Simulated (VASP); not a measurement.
## BaTiO₃ (space group R3m): computed properties

Calculation: PBEsol GGA, VASP's PBE PAW potentials (set 64) (plane waves; VASP 6.6.1).

For BaTiO3, the space group is R3m (160). The cell is a = 5.6591 Å, b = 5.6591 Å, c = 6.9605 Å, α = 90.00°, β = 90.00°, γ = 120.00°, the volume per atom comes out as 12.87 Å^3/atom and the band gap (over mesh and band path) is 2.29 eV. The smallest direct gap (over mesh and band path) is 2.66 eV. The band-edge character is indirect, T to Γ and the density is 6.02 g/cm³.

Space group R3m, hexagonal axes (No. 160); a = b = 5.6591 Å, c = 6.9605 Å, α = β = 90.00°, γ = 120.00°

```tsv
atom	site	symmetry	x	y	z
Ba	3a	3m	0.0000	0.0000	0.9988
Ti	3a	3m	0.0000	0.0000	0.4865
O	9b	.m	0.0049	0.5024	0.0130
```
(The calculation used a cell of 5 atoms; values per cell refer to that cell.)

Unless said otherwise, spin-orbit coupling is left out, though it shifts the bands of the heavy elements here.

The structure comes from a measured BaTiO3 entry (R3m) of the Crystallography Open Database, whose conditions weren't checked. It was relaxed first. Symmetry was kept, so distortions that lower it aren't found.
